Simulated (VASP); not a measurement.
VASP ran on this input.

**INCAR**
```
SYSTEM = RuAl
PREC = Accurate
ENCUT = 400
EDIFF = 1E-6
NELM = 100
ALGO = Normal
LREAL = .FALSE.
LASPH = .TRUE.
ISMEAR = 1
SIGMA = 0.1
GGA = PE
LMAXMIX = 4
LWAVE = .FALSE.
LCHARG = .FALSE.
ISIF = 2
IBRION = 2
NSW = 0
EDIFFG = -0.01
```

File KPOINTS:
```
Automatic mesh
0
Gamma
9 9 9
0 0 0
```

**POSCAR**
```
RuAl
1
    2.9900000000     0.0000000000     0.0000000000
    0.0000000000     2.9900000000     0.0000000000
    0.0000000000     0.0000000000     2.9900000000
Al Ru
1 1
Direct
  0.5401337793   0.5167224080   0.5000000000
  0.0000000000   0.0000000000   0.0000000000
```

POTCAR, in this order: Al Ru_pv (PBE.64 set). Program: vasp_std.

The resulting files:

File standard output:
```
 POSCAR found type information on POSCAR AlRu
 POSCAR found :  2 types and       2 ions
 Reading from existing POTCAR
 Reading from existing POTCAR
 LDA part: xc-table for (Slater+PW92), standard interpolation
 POSCAR, INCAR and KPOINTS ok, starting setup
 WAVECAR not read
 entering main loop
       N       E                     dE             d eps       ncg     rms          rms(c)
DAV:   1     0.891661915383E+02    0.89166E+02   -0.83175E+03  5296   0.108E+03
DAV:   2    -0.131221064568E+02   -0.10229E+03   -0.98417E+02  5460   0.306E+02
DAV:   3    -0.148594143552E+02   -0.17373E+01   -0.17035E+01  5836   0.410E+01
DAV:   4    -0.148772375068E+02   -0.17823E-01   -0.17818E-01  5764   0.416E+00
DAV:   5    -0.148776642084E+02   -0.42670E-03   -0.42669E-03  6116   0.559E-01    0.123E+01
DAV:   6    -0.142756440276E+02    0.60202E+00   -0.36531E+00  5212   0.219E+01    0.240E+00
DAV:   7    -0.141991669749E+02    0.76477E-01   -0.30864E-01  5216   0.651E+00    0.211E+00
DAV:   8    -0.141830552611E+02    0.16112E-01   -0.24588E-02  5564   0.174E+00    0.223E-01
DAV:   9    -0.141826164299E+02    0.43883E-03   -0.12593E-03  5524   0.389E-01    0.139E-01
DAV:  10    -0.141826004582E+02    0.15972E-04   -0.10020E-04  5696   0.108E-01    0.221E-02
DAV:  11    -0.141825987348E+02    0.17234E-05   -0.13237E-05  5580   0.478E-02    0.151E-02
DAV:  12    -0.141825985836E+02    0.15116E-06   -0.47547E-07  3008   0.875E-03
   1 F= -.14182599E+02 E0= -.14182299E+02  d E =-.899939E-03
```

OUTCAR:
```
------------------------ aborting loop because EDIFF is reached ----------------------------------------
  FORCE on cell =-STRESS in cart. coord.  units (eV):
  Direction    XX          YY          ZZ          XY          YZ          ZX
  --------------------------------------------------------------------------------------
  Total        0.4672524      0.6529978      0.6940508      0.1569120      0.0000000      0.0000000
  in kB       28.0058361     39.1389137     41.5995160      9.4048777      0.0000000      0.0000000
  external PRESSURE =      36.2480886 kB  Pullay stress =       0.0000000 kB
  volume of cell :       26.73
      direct lattice vectors                 reciprocal lattice vectors
     2.990000000  0.000000000  0.000000000     0.334448161  0.000000000  0.000000000
     0.000000000  2.990000000  0.000000000     0.000000000  0.334448161  0.000000000
     0.000000000  0.000000000  2.990000000     0.000000000  0.000000000  0.334448161
 POSITION                                       TOTAL-FORCE (eV/Angst)
 -----------------------------------------------------------------------------------
      1.61500      1.54500      1.49500        -0.948340     -0.411480      0.000000
      0.00000      0.00000      0.00000         0.948340      0.411480      0.000000
 -----------------------------------------------------------------------------------
    total drift:                               -0.000070     -0.000023      0.000000
  FREE ENERGIE OF THE ION-ELECTRON SYSTEM (eV)
  ---------------------------------------------------
  free  energy   TOTEN  =       -14.1825985836 eV

  energy  without entropy=      -14.1816986447  energy(sigma->0) =      -14.18229860
```
(Selected blocks of OUTCAR.)

Problem. Read input and log: which fault does this run have?
(A) NSW = 0, so the ions never move
(B) the mesh has unequal divisions along equivalent axes and breaks the lattice's symmetry
(C) a hybrid functional was run with ALGO = VeryFast
(D) NSW is too small for the relaxation to finish

Solution. A, NSW = 0, so the ions never move. The run ends without an error. Against the sound run, the energy per atom (σ→0) rises by 0.033 eV/atom; the pressure rises by 1.30 GPa; the largest force rises by 1.029 eV/Å.

To mend it, set NSW = 40.

The mended run (PBE GGA, plane waves, VASP's PBE PAW potentials (set 64)) converges, and its OSZICAR ends with
```
   5 F= -.14249645E+02 E0= -.14249259E+02  d E =-.353362E-04
```

The compound is RuAl in the CsCl type structure. The cell was not relaxed at this level, atoms are displaced from their ideal sites. The electron count is odd and the run is not spin-polarised, which forces a metal.
